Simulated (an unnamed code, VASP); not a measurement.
# TePtSe (1T-PtSeTe monolayer) in two plane-wave programs, part 2 of 2

Aim: how closely do two programs agree when they are given the same cell, functional and k mesh? Of the first pair: The structure shown is the start of the unnamed-code relaxation below; VASP solves that cell, so the two are compared at the walk's first step.

VASP 6.6.1 and the unnamed code.

So far: The starting structure; the unnamed code: relaxation, PBE with D3(BJ); VASP: single point, PBE with D3(BJ), start cell, pair 1.

### 3. VASP: single point, PBE with D3(BJ), start cell, pair 1 (continued)

Level of this step: PBE with D3(BJ); plane waves and PAW (Te, Pt, Se) (VASP).

Numbers of over 12 decimals in the logs are rounded to 6 here.

Parts of OUTCAR (step 3):

```text
ion  position               nearest neighbor table
   1  0.667  0.333  0.316-   2 2.62   2 2.62   2 2.62   3 3.24   3 3.24   3 3.24
   2  0.000  0.000  0.364-   3 2.44   3 2.44   3 2.44   1 2.62   1 2.62   1 2.62
   3  0.333  0.667  0.398-   2 2.44   2 2.44   2 2.44   1 3.24   1 3.24   1 3.24

  LATTYP: Found a hexagonal cell.
 ALAT       =     3.8850000000
 C/A-ratio  =     7.3268084942

 Subroutine GETGRP returns: Found  6 space group operations
 (whereof  6 operations were pure point group operations)

The static configuration has the point symmetry C_3v.

 Found     19 irreducible k-points:

   k-points           NKPTS =     19   k-points in BZ     NKDIM =     19   number of bands    NBANDS=     17

   dimension x,y,z NGX =    28 NGY =   28 NGZ =  192
   dimension x,y,z NGXF=    56 NGYF=   56 NGZF=  384

   ENCUT  =  400.0 eV  29.40 Ry    5.42 a.u.   6.34  6.34 46.42*2*pi/ulx,y,z

   NELECT =      22.0000    total number of electrons

 k-points in reciprocal lattice and weights: Automatic mesh
   0.00000000  0.00000000  0.00000000       0.007
   0.08333333 -0.00000000  0.00000000       0.042
   0.16666667  0.00000000  0.00000000       0.042
   0.25000000 -0.00000000  0.00000000       0.042
   0.33333333 -0.00000000  0.00000000       0.042
   0.41666667 -0.00000000  0.00000000       0.042
   0.50000000 -0.00000000  0.00000000       0.021
   0.08333333  0.08333333  0.00000000       0.042
   0.16666667  0.08333333  0.00000000       0.083
[...]
0.33333333  0.25000000  0.00000000       0.083
   0.33333333  0.33333333  0.00000000       0.014

 dipolmoment           0.000000      0.000000      0.063904 electrons x Angstroem

 average (electrostatic) potential at core
       1 -97.5824       2 -77.5423       3 -61.4235

 E-fermi :  -2.3234

 k-point     1 :       0.0000    0.0000    0.0000
  band No.  band energies     occupation
    ...
      7      -6.5080      2.00000
      8      -4.6549      2.00000
      9      -3.3271      2.00000
     10      -3.1618      2.00000
     11      -3.1618      2.00000
     12      -0.1097      0.00000
     13      -0.1097      0.00000
     14       0.7148      0.00000
     15       1.7607      0.00000
     16       1.9162      0.00000
    ...

 k-point     2 :       0.0833   -0.0000    0.0000
  band No.  band energies     occupation
    ...
      7      -6.5584      2.00000
      8      -4.7737      2.00000
      9      -3.5827      2.00000
     10      -3.2296      2.00000
     11      -3.0455      2.00000
     12      -0.6369      0.00000
     13      -0.2391      0.00000
     14       0.9826      0.00000
     15       1.9397      0.00000
     16       2.0909      0.00000
    ...

 k-point     3 :       0.1667    0.0000    0.0000
  band No.  band energies     occupation
    ...
      7      -6.6772      2.00000
      8      -5.2186      2.00000
      9      -3.8778      2.00000
     10      -3.4898      2.00000
     11      -2.8283      1.99992
     12      -1.5334      0.00000
     13      -0.4318      0.00000
     14       1.4102      0.00000
     15       2.1159      0.00000
     16       2.3739      0.00000
    ...

 Edisp (eV)   -0.97271

  Total       4.42002     4.42002     4.46773    -0.00000     0.00000     0.00000
  in kB      19.03340    19.03341    19.23885    -0.00000     0.00000     0.00000
  external pressure =       19.10 kB  Pullay stress =        0.00 kB

  energy-cutoff  :      400.00
  volume of cell :      372.06
      direct lattice vectors                 reciprocal lattice vectors
     3.885000000  0.000000000  0.000000000     0.257400257  0.148610094  0.000000000
    -1.942500000  3.364509000  0.000000000     0.000000000  0.297220189  0.000000000
     0.000000000  0.000000000 28.464651000     0.000000000  0.000000000  0.035131293

 POSITION                                       TOTAL-FORCE (eV/Angst)
 -----------------------------------------------------------------------------------
      1.94250      1.12150      9.00000         0.000000     -0.000000     -1.075781
      0.00000      0.00000     10.36173         0.000000     -0.000000     -2.041772
     -0.00000      2.24301     11.33233        -0.000000      0.000000      3.117552
 -----------------------------------------------------------------------------------
    total drift:                                0.000000     -0.000001      0.000248

  FREE ENERGIE OF THE ION-ELECTRON SYSTEM (eV)
  ---------------------------------------------------
  free  energy   TOTEN  =       -14.2586111083 eV

  energy  without entropy=      -14.2583217191  energy(sigma->0) =      -14.25846641

 vacuum level on the upper side and lower side of the slab         2.661         1.778

 total charge
# of ion       s       p       d       tot
------------------------------------------
    1        1.393   1.932   0.068   3.393
    2        0.711   0.781   8.112   9.604
    3        1.473   2.293   0.083   3.849
--------------------------------------------------
tot          3.577   5.006   8.262  16.846

[... 3 further parts left out ...]
```

### 4. Comparison

Known differences besides the potentials themselves: the unnamed code cuts the interaction across the vacuum, VASP repeats the sheet with a dipole correction (LDIPOL); the data sets hold 50 valence electrons in the unnamed code (on its default PAW (the set named soft_2) files) and 22 in VASP; the cutoff is 420 eV in the unnamed code and 400 eV in VASP. Total energies have different zeros and are not compared.

Forces (eV/Å; atoms numbered as in POSCAR):

| atom | unnamed code x, y, z | VASP x, y, z |
| --- | --- | --- |
| Te1 | 0.000, 0.000, -1.098 | 0.000, 0.000, -1.076 |
| Pt2 | 0.000, 0.000, -2.021 | 0.000, 0.000, -2.042 |
| Se3 | 0.000, 0.000, 3.120 | 0.000, 0.000, 3.118 |

The forces differ by 10 meV/Å r.m.s., which is 0.8 % of the r.m.s. force of 1.293 eV/Å (both taken over all components). Where the cell holds vacuum, a pressure given here is an average over it and none of the material.

### 5. The unnamed code: relaxation, PBE with D3(BJ)

This run makes the geometry at which the two programs are then compared.

The structure compared here is the end of the unnamed-code relaxation.

This is the run of step 2 again, met here at its other cell.

### 6. VASP: single point, PBE with D3(BJ), relaxed cell, pair 2

The same cell, functional, mesh and smearing now go to VASP, with its own data sets.

INCAR

```
SYSTEM = TePtSe
PREC = Accurate
ENCUT = 400
EDIFF = 1E-06
NELM = 120
ISMEAR = -1
SIGMA = 0.05
LREAL = .FALSE.
ALGO = Normal
GGA = PE
IVDW = 12
NBANDS = 17
LASPH = .TRUE.
LORBIT = 11
LWAVE = .FALSE.
LCHARG = .FALSE.
ISIF = 2
LDIPOL = .TRUE.
IDIPOL = 3
DIPOL = 0.5 0.5 0.359
LVHAR = .TRUE.
GGA_COMPAT = .FALSE.
EFERMI = MIDGAP
NELMDL = -8
```

POSCAR

```
TePtSe
1.0
    3.8462502114      0.0000000000      0.0000000000
   -1.9231251057      3.3309503924      0.0000000000
    0.0000000000      0.0000000000     28.4646509605
Te Pt Se
1 1 1
Direct
    0.6666666667      0.3333333333      0.3107002869
    0.0000000000      0.0000000000      0.3609039351
    0.3333333333      0.6666666667      0.4067175440
```

KPOINTS

```
Automatic mesh
0
Gamma
12 12 1
0 0 0
```

Potentials, in the order of the species: Te, Pt and Se (PBE family, release 64).

Run with:

```
$ mpirun -np 1 vasp_std
```

Log:

```text
[... set-up lines as in an earlier step ...]
 entering main loop
       N       E                     dE             d eps       ncg     rms          rms(c)
DAV:   1     0.156724981395E+03    0.15672E+03   -0.58028E+03   646   0.727E+02
DAV:   2     0.250409103319E+01   -0.15422E+03   -0.14718E+03  1086   0.145E+02
DAV:   3    -0.142616749123E+02   -0.16766E+02   -0.16636E+02   833   0.614E+01
DAV:   4    -0.145200211436E+02   -0.25835E+00   -0.25804E+00   854   0.923E+00
[...]
DAV:  23    -0.138043412299E+02   -0.33547E-05   -0.79823E-08   673   0.740E-04    0.305E-04
DAV:  24    -0.138043435639E+02   -0.23340E-05   -0.48173E-08   687   0.533E-04    0.937E-05
DAV:  25    -0.138043443152E+02   -0.75128E-06   -0.11439E-08   689   0.370E-04
   1 F= -.14769001E+02 E0= -.14768995E+02  d E =-.108337E-04
```

Parts of OUTCAR (step 6):

```text
 Edisp (eV)   -0.96466

  Total      -0.08450    -0.08450    -0.07154     0.00000    -0.00000     0.00000
  in kB      -0.37125    -0.37125    -0.31429     0.00000    -0.00000     0.00000
  external pressure =       -0.35 kB  Pullay stress =        0.00 kB

 POSITION                                       TOTAL-FORCE (eV/Angst)
 -----------------------------------------------------------------------------------
      1.92313      1.11032      8.84398         0.000000     -0.000000      0.025926
      0.00000      0.00000     10.27300        -0.000000      0.000000     -0.017335
     -0.00000      2.22063     11.57707        -0.000000     -0.000000     -0.008591
 -----------------------------------------------------------------------------------
    total drift:                                0.000000     -0.000000     -0.000216

  FREE ENERGIE OF THE ION-ELECTRON SYSTEM (eV)
  ---------------------------------------------------
  free  energy   TOTEN  =       -14.7690006689 eV

  energy  without entropy=      -14.7689898352  energy(sigma->0) =      -14.76899525

[... 1 part as in an earlier step ...]

[... 2 further parts left out ...]
[key lines of the parts left out:]
E-fermi :  -2.4704
```

### 7. Side by side

What differs besides the data sets and the points named for the pairs above, as far as they apply: the data sets hold 50 valence electrons in the unnamed code (on its default PAW (the set named soft_2) files) and 22 in VASP. Total energies have different zeros and are not compared.

The two programs side by side:

```csv
quantity,unnamed code,VASP,difference
gap on the k mesh (eV),0.965,0.960,+0.006
```

The largest component of a force difference here is 25 meV/Å. A gap on the mesh is an upper bound, since the band edges may lie between its points; neither run holds spin-orbit coupling, which can move the band edges of a compound of Pt. Where the cell holds vacuum, a pressure given here is an average over it and none of the material.

### 8. Outcome

```json
{
 "r.m.s. force difference (single point, PBE with D3(BJ), start cell, pair 1)": "0.79 % of the r.m.s. force",
 "difference in gap on the k mesh (single point, PBE with D3(BJ), relaxed cell, pair 2)": "0.0055 eV",
 "r.m.s. force difference (single point, PBE with D3(BJ), relaxed cell, pair 2)": "11 meV/Å"
}
```

**Reading.** The r.m.s. force difference is 11 meV/Å (single point, PBE with D3(BJ), relaxed cell, pair 2), within the 12 meV/Å picked in this series as the mark of a large difference. The data sets hold unlike numbers of valence electrons (50 in the unnamed code and 22 in VASP), so part of the differences may come from the potentials. How closely two codes agree says nothing of how well the functional describes the real material.

[Lines on the potential files, build, host, timing and source positions are cut from VASP's logs without a mark.]

[Logs are printed without paths, hosts, clocks, repeated set-up lines and the standing remarks that a program may print on its own settings, such as how far it seeks lower states.]

[Hosts, paths, dates, database ids (printed as entryN), source tags and the programs' standing remarks are cut or masked in the printed files.]

[VASP runs that did not converge can be left out without a line of their own.]
